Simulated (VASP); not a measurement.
A run of VASP 6.6.1 is set up as follows.

Contents of INCAR:

```
ALGO     = Normal         # electronic algorithm
EDIFF    = 1E-7           # SCF threshold, eV
ENCUT    = 520            # plane-wave cutoff, eV
GGA      = PE             # functional
GGA_COMPAT= False        
ISIF     = 2              # what is computed and relaxed
ISMEAR   = -1             # smearing method
LASPH    = True           # aspherical terms in the spheres
LCHARG   = False          # write CHGCAR
LMAXMIX  = 4              # l up to which the mixer works
LORBIT   = 11             # projections on sites
LORBMOM  = True         
LREAL    = False          # projectors in reciprocal space
LSORBIT  = True           # spin-orbit coupling
LWAVE    = False          # write WAVECAR
MAGMOM   = 3 0 0 0 0 0 0 0 0 # initial moments
NELM     = 120            # most SCF steps
PREC     = Accurate       # precision mode
SAXIS    = 1 0 0        
SIGMA    = 0.05           # smearing width, eV
```

Contents of KPOINTS:

```
k-points
0
Gamma
  10 10 6
```

POSCAR

```
CrTe2
1.0
    3.7900000000      0.0000000000      0.0000000000
   -1.8950000000      3.2822362800      0.0000000000
    0.0000000000      0.0000000000      6.1300000000
Cr Te
1 2
Direct
    0.0000000000      0.0000000000      0.0000000000
    0.3333334000      0.6666668000      0.2544272000
    0.6666667000      0.3333334000      0.7455728000
```

Potentials or basis: VASP PAW PBE potentials, release 64 (Cr_pv, Te).

Run with:

```bash
$ cat potpaw_PBE.64/Cr_pv/POTCAR potpaw_PBE.64/Te/POTCAR > POTCAR
$ mpirun -np 1 vasp_ncl > vasp.out
```

Q: Predict the pressure.

A: 1.4 GPa.

Q: Predict the largest force.

A: 0.010 eV/Å.

Q: Predict the net moment.

A: 2.44 μB per cell.

Forces on the atoms (eV/Å):
```
Cr   0.000  0.000  0.000
Te   0.000  0.000 -0.010
Te   0.000  0.000  0.010
```

Caveat: this functional lacks dispersion, which binds the layers, so the pressure and a relaxed spacing across them are unreliable; a cell with one magnetic atom can't hold antiferromagnetic order, which such compounds often take.

Time and hardware: the PBE single point with spin-orbit coupling behind this (3 atoms in its input) took 22 min of wall time on one MPI rank of Intel Xeon Platinum 8488C (Sapphire Rapids). The host was shared with other jobs.
